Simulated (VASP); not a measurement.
VASP runs on SrAg3Pd2 (space group P6/mmm) share one base input (PBEsol GGA, plane waves, VASP's PBE PAW potentials (set 64)) and change the settings named in each case.

INCAR:
```
SYSTEM = SrAg3Pd2
PREC = Accurate
ENCUT = 300
EDIFF = 1E-6
NELM = 100
ALGO = Normal
LREAL = .FALSE.
LASPH = .TRUE.
ISMEAR = 0
SIGMA = 0.2
GGA = PS
LMAXMIX = 4
LWAVE = .FALSE.
LCHARG = .FALSE.
ISIF = 2
```

KPOINTS:
```
Automatic mesh
0
Gamma
6 6 6
0 0 0
```

POSCAR:
```
SrAg3Pd2
1
    5.5485800000     0.0000000000     0.0000000000
   -2.7742900000     4.8052110000     0.0000000000
    0.0000000000     0.0000000000     4.5561600000
Sr Ag Pd
1 3 2
Direct
  0.0000000000   0.0000000000   0.0000000000
  0.5000000000   0.0000000000   0.5000000000
  0.5000000000   0.5000000000   0.5000000000
  0.0000000000   0.5000000000   0.5000000000
  0.3333330000   0.6666670000   0.0000000000
  0.6666670000   0.3333330000   0.0000000000
```

POTCAR, in this order: Sr_sv Ag Pd (PBE.64 set). Program: vasp_std.

```
change                                                                                                                                                              E(σ→0) (eV/atom)  pressure (GPa)  −TS (eV)
------------------------------------------------------------------------------------------------------------------------------------------------------------------  ----------------  --------------  --------
base run                                                                                                                                                                     -4.2470           -3.20   -0.0441
GGA removed, POTCAR Sr_sv Ag Pd (LDA.64 set)                                                                                                                                 -4.6606             [?]       [?]
GGA_COMPAT = .FALSE., LNONCOLLINEAR = .TRUE., LSORBIT = .TRUE., MAGMOM = 0.0 0.0 0.0 0.0 0.0 0.0 0.0 0.0 0.0 0.0 0.0 0.0 0.0 0.0 0.0 0.0 0.0 0.0, program vasp_ncl           -4.2871             [?]       [?]
KPOINTS 3×3×4 Γ-centred mesh                                                                                                                                                 -4.2569           -3.19   -0.0342
```

Question: Complete the blanks.

Answer: 
- GGA removed, POTCAR Sr_sv Ag Pd (LDA.64 set), pressure (GPa): -6.62
- GGA removed, POTCAR Sr_sv Ag Pd (LDA.64 set), −TS (eV): -0.0440
- GGA_COMPAT = .FALSE., LNONCOLLINEAR = .TRUE., LSORBIT = .TRUE., MAGMOM = 0.0 0.0 0.0 0.0 0.0 0.0 0.0 0.0 0.0 0.0 0.0 0.0 0.0 0.0 0.0 0.0 0.0 0.0, program vasp_ncl, pressure (GPa): -3.26
- GGA_COMPAT = .FALSE., LNONCOLLINEAR = .TRUE., LSORBIT = .TRUE., MAGMOM = 0.0 0.0 0.0 0.0 0.0 0.0 0.0 0.0 0.0 0.0 0.0 0.0 0.0 0.0 0.0 0.0 0.0 0.0, program vasp_ncl, −TS (eV): -0.0445

Energies of different potentials or functionals have different zeros.  At 300 eV the pressure can carry a Pulay error.

Left out are runs that ran out of time, are held back, or changed the cell or the kind of run, fixed moments of cells without a moment, rows past the twelfth, gaps on odd meshes, pressures of charged cells and columns that move by less than the noise.

The structure comes from a computed database's SrAg3Pd2 entry (P6/mmm); how it stands against other phases isn't given here. The cell was not relaxed at this level.
